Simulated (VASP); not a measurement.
A convergence study with VASP on BeTe (zinc blende): a few settings are varied, all else stays as given below, so the limit is that of these other settings.

```
CELL_PARAMETERS angstrom
      0.00000     2.81500     2.81500
      2.81500     0.00000     2.81500
      2.81500     2.81500     0.00000
ATOMIC_POSITIONS crystal
  Be 0.00000 0.00000 0.00000
  Te 0.25000 0.25000 0.25000
```

Computed with PBE GGA, VASP's PBE PAW potentials (set 64) (plane waves; VASP 6.6.1). The last row used: 550 eV cut-off, 15×15×15 Γ-centred mesh, second-order Methfessel-Paxton smearing of 0.40 eV, potentials Be Te.

Gaps are read on the run's mesh, which can miss a band edge.

| setting | E (eV/atom) | pressure (GPa) | gap on the mesh (eV) | irreducible k-points |
|---|---|---|---|---|
| ISMEAR = -1, SIGMA = 0.01, 4×4×4 mesh | -3.7712 | 1.65 | 1.961 | 8 |
| ISMEAR = -1, SIGMA = 0.2, 4×4×4 mesh | … | 1.65 | … | 8 |
| ISMEAR = 0, SIGMA = 0.01, 4×4×4 mesh | -3.7712 | 1.65 | 1.961 | 8 |
| ISMEAR = 0, SIGMA = 0.2, 4×4×4 mesh | -3.7712 | 1.65 | 1.961 | 8 |
| ISMEAR = 1, SIGMA = 0.01, 4×4×4 mesh | -3.7711 | 1.65 | 1.961 | 8 |
| ISMEAR = 1, SIGMA = 0.2, 4×4×4 mesh | -3.7710 | 1.65 | 1.961 | 8 |
| ISMEAR = 2, SIGMA = 0.01, 4×4×4 mesh | -3.7712 | 1.65 | 1.961 | 8 |
| ISMEAR = 2, SIGMA = 0.2, 4×4×4 mesh | -3.7710 | 1.65 | 1.961 | 8 |
| ISMEAR = -1, SIGMA = 0.05, 9×9×9 mesh | -3.8108 | 1.20 | 2.004 | 35 |
| ISMEAR = -1, SIGMA = 0.2, 9×9×9 mesh | -3.8106 | 1.20 | 2.004 | 35 |
| ISMEAR = 0, SIGMA = 0.05, 9×9×9 mesh | -3.8108 | 1.20 | 2.004 | 35 |
| ISMEAR = 0, SIGMA = 0.2, 9×9×9 mesh | -3.8108 | 1.20 | 2.004 | 35 |
| ISMEAR = 1, SIGMA = 0.05, 9×9×9 mesh | -3.8108 | 1.20 | 2.004 | 35 |
| ISMEAR = 1, SIGMA = 0.2, 9×9×9 mesh | -3.8108 | 1.19 | 2.004 | 35 |
| ISMEAR = 2, SIGMA = 0.05, 9×9×9 mesh | -3.8108 | 1.20 | 2.004 | 35 |
| ISMEAR = 2, SIGMA = 0.2, 9×9×9 mesh | -3.8109 | 1.19 | 2.004 | 35 |
| ISMEAR = -1, SIGMA = 0.05, 15×15×15 mesh | -3.8109 | 1.20 | 1.983 | 120 |
| ISMEAR = -1, SIGMA = 0.4, 15×15×15 mesh | -3.8026 | 1.19 | 1.985 | 120 |
| ISMEAR = 0, SIGMA = 0.05, 15×15×15 mesh | -3.8109 | 1.20 | 1.983 | 120 |
| ISMEAR = 0, SIGMA = 0.4, 15×15×15 mesh | -3.8109 | 1.20 | 1.983 | 120 |
| ISMEAR = 1, SIGMA = 0.05, 15×15×15 mesh | -3.8109 | 1.20 | 1.983 | 120 |
| ISMEAR = 1, SIGMA = 0.4, 15×15×15 mesh | -3.8109 | 1.18 | 1.983 | 120 |
| ISMEAR = 2, SIGMA = 0.05, 15×15×15 mesh | -3.8109 | 1.20 | 1.983 | 120 |
| ISMEAR = 2, SIGMA = 0.4, 15×15×15 mesh | -3.8109 | 1.19 | 1.983 | 120 |

Fill in the missing entries.

- ISMEAR = -1, SIGMA = 0.2, 4×4×4 mesh, E (eV/atom): -3.7708
- ISMEAR = -1, SIGMA = 0.2, 4×4×4 mesh, gap on the mesh (eV): 1.962

Left out are rungs that failed or repeat a setting and relaxations that didn't move; long series are thinned to 24 rows.

The compound is BeTe in the zinc blende structure. The cell was not relaxed at this level.
